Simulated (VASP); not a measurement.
Computed with r2SCAN meta-GGA, VASP's PBE PAW potentials (set 64) (plane waves; VASP).

Input for VASP

**POSCAR**
```
Pd
1
    2.7505232748     0.0000000000     0.0000000000
   -1.3752616374     2.3820230916     0.0000000000
    0.0000000000     0.0000000000     4.5986248916
Pd
2
Direct
  0.6666670000   0.3333330000   0.7500000000
  0.3333330000   0.6666670000   0.2500000000
```

**INCAR**
```
# general
SYSTEM =Pd
PREC   =Accurate
ENCUT  =400   # plane-wave cut-off (eV)
LREAL  =.FALSE.
LASPH  =.TRUE.   # aspherical one-centre terms

# electronic loop
EDIFF  =1E-8
NELM   =100
ALGO   =Normal   # blocked Davidson
LMAXMIX=4   # l cut-off of mixed one-centre charges
LMIXTAU=.TRUE.

# smearing
ISMEAR =1
SIGMA  =0.1

# functional
METAGGA=R2SCAN

# spin
ISPIN  =2

# ions
IBRION =1   # quasi-Newton
NSW    =30   # most ionic steps
ISIF   =2   # forces and stress, cell fixed
EDIFFG =-0.001

# output
LWAVE  =.FALSE.
LCHARG =.FALSE.
LORBIT =10
```

**KPOINTS**
```
kpoints
0
gamma
14 14 7
```

POTCAR, in this order: Pd (PBE.64 set). Program: vasp_std. The INCAR's line for the spin-polarised start is left out here.

Output

OUTCAR:
```
 ion  position               nearest neighbor table
   1  0.667  0.333  0.750-   2 2.79   2 2.79   2 2.79   2 2.79   2 2.79   2 2.79
   2  0.333  0.667  0.250-   1 2.79   1 2.79   1 2.79   1 2.79   1 2.79   1 2.79
  LATTYP: Found a hexagonal cell.
 ALAT       =     2.7505232748
 C/A-ratio  =     1.6719090995
 Subroutine PRICEL returns:
 Original cell was already a primitive cell.
 Subroutine GETGRP returns: Found 24 space group operations
The static configuration has the point symmetry D_3d.
 The point group associated with its full space group is D_6h.
The dynamic configuration has the point symmetry D_3d.
The overall configuration has the point symmetry D_3d.
 Subroutine INISYM returns: Found 24 space group operations
 Subroutine IBZKPT returns following result:
 Found     96 irreducible k-points:

 Following reciprocal coordinates:
            Coordinates               Weight
  0.000000  0.000000  0.000000      1.000000
  0.071429 -0.000000  0.000000      6.000000
  0.142857 -0.000000  0.000000      6.000000
  0.214286 -0.000000  0.000000      6.000000
  0.285714 -0.000000  0.000000      6.000000
  0.357143 -0.000000  0.000000      6.000000
  0.428571 -0.000000  0.000000      6.000000
  0.500000 -0.000000  0.000000      3.000000
  0.071429  0.071429  0.000000      6.000000
  0.142857  0.071429  0.000000     12.000000
  0.214286  0.071429  0.000000     12.000000
  0.285714  0.071429  0.000000     12.000000
  0.357143  0.071429  0.000000     12.000000
  0.428571  0.071429  0.000000     12.000000
  0.142857  0.142857  0.000000      6.000000
  0.214286  0.142857  0.000000     12.000000
  0.285714  0.142857  0.000000     12.000000
  0.357143  0.142857  0.000000     12.000000
  0.428571  0.142857  0.000000      6.000000
  0.214286  0.214286  0.000000      6.000000
  0.285714  0.214286  0.000000     12.000000
...
```

**OSZICAR**
```
       N       E                     dE             d eps       ncg     rms          rms(c)
DAV:   1     0.526757716976E+02    0.52676E+02   -0.91072E+03  5775   0.107E+03
DAV:   2    -0.507564713928E+02   -0.10343E+03   -0.98601E+02  6166   0.251E+02
DAV:   3    -0.520309162214E+02   -0.12744E+01   -0.12698E+01  7279   0.324E+01
DAV:   4    -0.520404543348E+02   -0.95381E-02   -0.95375E-02  7193   0.254E+00
DAV:   5    -0.520406617953E+02   -0.20746E-03   -0.20746E-03  7440   0.393E-01    0.120E+01
DAV:   6    -0.460941820434E+02    0.59465E+01   -0.56306E+00  5921   0.270E+01    0.595E+00
DAV:   7    -0.457654169204E+02    0.32877E+00   -0.27358E-01  6243   0.554E+00    0.278E+00
DAV:   8    -0.460044334530E+02   -0.23902E+00   -0.61098E-01  5935   0.779E+00    0.254E+00
DAV:   9    -0.458189626369E+02    0.18547E+00   -0.20250E-01  5865   0.491E+00    0.274E-01
DAV:  10    -0.458508866481E+02   -0.31924E-01   -0.11097E-02  7027   0.102E+00    0.209E-01
DAV:  11    -0.458540898632E+02   -0.32032E-02   -0.11076E-03  7391   0.313E-01    0.178E-01
DAV:  12    -0.458548821441E+02   -0.79228E-03   -0.12966E-03  7034   0.346E-01    0.106E-01
DAV:  13    -0.458542771455E+02    0.60500E-03   -0.89173E-04  7398   0.303E-01    0.338E-02
DAV:  14    -0.458544253683E+02   -0.14822E-03   -0.25169E-05  6915   0.534E-02    0.120E-02
DAV:  15    -0.458547103661E+02   -0.28500E-03   -0.10409E-04  6551   0.993E-02    0.141E-02
DAV:  16    -0.458547227777E+02   -0.12412E-04   -0.99999E-06  7384   0.308E-02    0.124E-02
DAV:  17    -0.458547245824E+02   -0.18047E-05   -0.19568E-06  7286   0.136E-02    0.900E-03
DAV:  18    -0.458547227727E+02    0.18097E-05   -0.35981E-06  7111   0.200E-02    0.123E-03
DAV:  19    -0.458547237970E+02   -0.10243E-05   -0.21966E-07  7181   0.477E-03    0.703E-04
DAV:  20    -0.458547240985E+02   -0.30147E-06   -0.25883E-08  5736   0.160E-03    0.314E-04
DAV:  21    -0.458547236499E+02    0.44858E-06   -0.95356E-09  3724   0.102E-03    0.310E-04
DAV:  22    -0.458547237631E+02   -0.11321E-06   -0.47658E-09  3447   0.775E-04    0.907E-05
DAV:  23    -0.458547237299E+02    0.33173E-07   -0.49863E-10  3405   0.190E-04    0.875E-05
DAV:  24    -0.458547237306E+02   -0.66007E-09   -0.26913E-10  3377   0.169E-04
   1 F= -.45854724E+02 E0= -.45854039E+02  d E =-.458547E+02  mag=     0.9056
```

OUTCAR:
```
------------------------ aborting loop because EDIFF is reached ----------------------------------------
  FORCE on cell =-STRESS in cart. coord.  units (eV):
  Direction    XX          YY          ZZ          XY          YZ          ZX
  --------------------------------------------------------------------------------------
  Total       -0.0030095     -0.0030095      0.0004729     -0.0000000     -0.0000000      0.0000000
  in kB       -0.1600365     -0.1600365      0.0251466     -0.0000000     -0.0000000      0.0000000
  external PRESSURE =      -0.0983088 kB  Pullay stress =       0.0000000 kB
  volume of cell :       30.13
      direct lattice vectors                 reciprocal lattice vectors
     2.750523275  0.000000000  0.000000000     0.363567183  0.209905606  0.000000000
    -1.375261637  2.382023092  0.000000000     0.000000000  0.419811212  0.000000000
     0.000000000  0.000000000  4.598624892     0.000000000  0.000000000  0.217456310
 POSITION                                       TOTAL-FORCE (eV/Angst)
 -----------------------------------------------------------------------------------
      1.37526      0.79401      3.44897        -0.000000      0.000000      0.000000
     -0.00000      1.58802      1.14966         0.000000     -0.000000      0.000000
 -----------------------------------------------------------------------------------
    total drift:                                0.000030     -0.000018      0.000033
  FREE ENERGIE OF THE ION-ELECTRON SYSTEM (eV)
  ---------------------------------------------------
  free  energy   TOTEN  =       -45.8547237306 eV

  energy  without entropy=      -45.8526686128  energy(sigma->0) =      -45.85403869

 total charge

# of ion       s       p       d       tot
------------------------------------------
    1        0.503   0.442   8.495   9.439
    2        0.503   0.442   8.495   9.439
--------------------------------------------------
tot          1.005   0.883  16.990  18.878

 magnetization (x)

# of ion       s       p       d       tot
------------------------------------------
    1        0.001  -0.013   0.471   0.459
    2        0.001  -0.013   0.471   0.459
--------------------------------------------------
tot          0.001  -0.027   0.943   0.917

 reached required accuracy - stopping structural energy minimisation
```
(Selected blocks of OUTCAR.)

### OUTCAR
```
 val. band max:        9.3325566464   @ k =   0.2143   0.0714   0.4286

 cond. band min:       9.3394348248   @ k =   0.3571   0.1429   0.4286


 Fermi energy:         9.3377808390

 spin component 1

 k-point     1 :       0.0000    0.0000    0.0000
  band No.  band energies     occupation
      1       2.2460      1.00000
      2       3.8125      1.00000
      3       6.0353      1.00000
      4       6.2846      1.00000
      5       6.2846      1.00000
      6       6.6228      1.00000
      7       6.6228      1.00000
      8       7.3981      1.00000
      9       7.3982      1.00000
     10       8.7958      1.00000
     11       8.7958      1.00000
     12      10.4190     -0.00000
     13      16.2653      0.00000
     14      27.3020      0.00000
     15      28.8174      0.00000

 k-point     2 :       0.0714   -0.0000    0.0000
  band No.  band energies     occupation
      1       2.4168      1.00000
      2       3.9318      1.00000
      3       5.9545      1.00000
      4       6.3501      1.00000
      5       6.3971      1.00000
      6       6.5706      1.00000
      7       6.7270      1.00000
      8       7.2720      1.00000
      9       7.3289      1.00000
     10       8.2191      1.00000
     11       8.8247      1.00000
     12      11.2054     -0.00000
     13      16.2738      0.00000
     14      27.3264      0.00000
     15      29.0189      0.00000

 k-point     3 :       0.1429   -0.0000    0.0000
  band No.  band energies     occupation
      1       2.8998      1.00000
      2       4.2334      1.00000
      3       5.7676      1.00000
      4       6.3662      1.00000
      5       6.6471      1.00000
      6       6.7229      1.00000
      7       6.7770      1.00000
      8       7.0278      1.00000
      9       7.1518      1.00000
     10       7.5871      1.00000
     11       8.8897      1.00000
     12      12.5951      0.00000
     13      16.3135      0.00000
...
```

The run starts from parallel moments of 0.5 μB per atom and ends ferromagnetic, at 0.91 μB per cell. This moment is r2SCAN's result for this cell, not a measured property: palladium metal has no magnetic order.

The structure comes from a computed database's Pd entry (P6_3/mmc); this hcp cell is hypothetical, as palladium is fcc in nature. It was relaxed first. The start is the result of an earlier pass.
